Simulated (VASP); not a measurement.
TaPbO4:

```
Ta Pb O
1.0
     3.16413   -4.04443    0.00000
     3.16413    4.04443    0.00000
     0.00000    0.00000    3.03612
Ta Pb O
1 1 4
Direct
  0.00000 0.00000 0.00000
  0.50000 0.50000 0.50000
  0.66243 0.33757 0.00000
  0.80879 0.80879 0.50000
  0.33757 0.66243 0.00000
  0.19121 0.19121 0.50000
```

The cell was built by a generator and needn't be a form met in nature.

| Item | Value |
| --- | --- |
| Program | VASP 6.6.1 |
| Task | relaxation of cell and atoms |
| Functional | PBE |
| Potentials or basis | VASP PAW PBE potentials, release 64 (Ta_pv, Pb_d, O) |
| Cutoff | 520 eV |
| k mesh | 3 × 3 × 5 |
| Occupations | gaussian, width 0.15 eV |
| Spin | no spin polarisation |

At the start: pressure 41.4 GPa; volume 12.95 Å³/atom.

Q: How do energy, volume and symmetry change on relaxing?

A: Over 19 steps the energy falls by 1135.0 meV/atom and the volume is 14.23 Å³/atom (+9.9 %); space group Cmmm (No. 65, to 0.05 Å).

The path:
| step | energy change (eV) | largest force (eV/Å) | pressure (GPa) | volume (Å³) |
| --- | --- | --- | --- | --- |
| 1 | 0.0000 | 5.3427 | 41.40 | 77.71 |
| 2 | -1.3295 | 2.3677 | -32.47 | 119.91 |
| 3 | -3.5485 | 2.2602 | -13.89 | 97.41 |
| 4 | -3.5556 | 2.2801 | -12.51 | 96.52 |
| 5 | -5.6027 | 3.9430 | 1.40 | 87.96 |
| 6 | -5.8026 | 3.2732 | 14.36 | 83.90 |
| 7 | -5.8301 | 3.5953 | 10.24 | 84.98 |
| 8 | -6.0562 | 1.8278 | 12.50 | 85.13 |
| 9 | -6.2244 | 1.8692 | 10.12 | 85.11 |
| 10 | -6.5309 | 1.1583 | -2.25 | 88.96 |
| 11 | -6.5399 | 1.1738 | -4.40 | 89.79 |
| 12 | -6.6496 | 0.7816 | -3.27 | 88.71 |
| 13 | -6.7688 | 0.7048 | -0.20 | 86.44 |
| 14 | -6.7730 | 0.7416 | 0.81 | 85.87 |
| 15 | -6.8010 | 0.2105 | -0.50 | 85.84 |
| 16 | -6.8029 | 0.0352 | -0.89 | 85.82 |
| 17 | -6.8088 | 0.0594 | 0.37 | 85.24 |
| 18 | -6.8089 | 0.0708 | 0.55 | 85.14 |
| 19 | -6.8098 | 0.0669 | -0.03 | 85.39 |

Final structure:
```yaml
crystal:
  lattice:
    - [3.66022, -3.61303, 0.00000]
    - [3.66022, 3.61303, 0.00000]
    - [0.00000, 0.00000, 3.22848]
  atoms:
    - { symbol: Ta, position: [0.00000, 0.00000, 0.00000] }
    - { symbol: Pb, position: [0.50000, 0.50000, 0.50000] }
    - { symbol: O, position: [0.72746, 0.27254, 0.00000] }
    - { symbol: O, position: [0.82744, 0.82744, 0.50000] }
    - { symbol: O, position: [0.27254, 0.72746, 0.00000] }
    - { symbol: O, position: [0.17256, 0.17256, 0.50000] }
```

Caveat: the k mesh is coarse (spacing up to 0.42 Å⁻¹), so the values aren't converged; an odd number of electrons without spin polarisation forces a metal; a magnetic or distorted state may lie lower.

Cost: the PBE cell relaxation behind this (6 atoms in its input) needed 67 s of wall time on 2 MPI ranks of AMD EPYC 9R45 (Zen 5). The command was `mpirun -np 2 vasp_std > vasp.out`. The host was shared, so the time is rough.
